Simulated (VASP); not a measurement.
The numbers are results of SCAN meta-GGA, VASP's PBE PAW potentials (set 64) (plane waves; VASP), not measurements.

The input files of a VASP run:

File POSCAR:
```
CsPbCl3
1
    5.6100000000     0.0000000000     0.0000000000
    0.0000000000     5.6100000000     0.0000000000
    0.0000000000     0.0000000000     5.6100000000
Cs Pb Cl
1 1 3
Direct
  0.0000000000   0.0000000000   0.0000000000
  0.5000000000   0.5000000000   0.5000000000
  0.5000000000   0.0000000000   0.5000000000
  0.0000000000   0.5000000000   0.5000000000
  0.5000000000   0.5000000000   0.0000000000
```

**INCAR**
```
SYSTEM = CsPbCl3
PREC = Accurate
ENCUT = 520
EDIFF = 1E-6
NELM = 100
ALGO = Normal
LREAL = .FALSE.
LASPH = .TRUE.
ISMEAR = 0
SIGMA = 0.05
METAGGA = SCAN
LMIXTAU = .TRUE.
LMAXMIX = 4
LWAVE = .FALSE.
LCHARG = .FALSE.
IBRION = 2
ISIF = 3
NSW = 60
EDIFFG = -0.02
```

### KPOINTS
```
Automatic mesh
0
Gamma
4 4 4
0 0 0
```

POTCAR, in this order: Cs_sv Pb_d Cl (PBE.64 set). Program: vasp_std.

Question: What will the output report for the number of irreducible k-points (NKPTS), largest plane-wave count, number of space-group operations, FFT grid (NGX, NGY, NGZ)?

Answer: 
```json
{
 "number of irreducible k-points (NKPTS)": "10",
 "largest_plane_wave_count": "4780",
 "number_of_space_group_operations": "48",
 "FFT grid (NGX, NGY, NGZ)": "42 × 42 × 42"
}
```

The compound is CsPbCl3 in the cubic perovskite structure, the ideal cubic form; the compound distorts at low or room temperature. This run relaxes it. Symmetry was kept, so distortions that lower it aren't found.
